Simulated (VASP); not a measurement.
Level of theory: PBE GGA, VASP's PBE PAW potentials (set 64) (plane waves; VASP).

VASP ran on this input.

**KPOINTS**
```
Automatic mesh
0
Gamma
8 8 4
0 0 0
```

POSCAR:
```
SiTe2
7.079090
  0.5368585510   0.0000000000   0.0000000000
 -0.2684292755   0.4649332047   0.0000000000
  0.0000000000   0.0000000000   1.0000000000
Si Te
1 2
Cartesian
  0.0000000000   0.0000000000   0.0000000000
 -0.0000002684   0.3099556248   0.7734100000
  0.2684295439   0.1549775799   0.2265900000
```

### INCAR
```
ALGO = Normal
EDIFF = 1E-6
ENCUT = 800
GGA = PE
ISIF = 2
ISMEAR = 1
LASPH = .TRUE.
LCHARG = .FALSE.
LMAXMIX = 4
LREAL = .FALSE.
LWAVE = .FALSE.
NELM = 100
PREC = Accurate
SIGMA = 0.1
SYSTEM = SiTe2
```

POTCAR, in this order: Si_sv_GW Te (PBE.64 set). Program: vasp_std.

### Question
What will the output report for the number of irreducible k-points (NKPTS), number of bands (NBANDS), largest plane-wave count, number of space-group operations, FFT grid (NGX, NGY, NGZ)?

### Answer

```
Item                                          Result
--------------------------------------  ------------
number of irreducible k-points (NKPTS)            35
number of bands (NBANDS)                          16
largest plane-wave count                        4576
number of space-group operations                  12
FFT grid (NGX, NGY, NGZ)                36 × 36 × 70
```

The structure comes from a computed database's SiTe2 entry (P-3m1); how it stands against other phases isn't given here. The cell was not relaxed at this level. The run is one of a series of settings (ENCUT = 800, POTCAR Si_sv_GW Te (PBE.64 set) against the base run), some of them coarse on purpose.
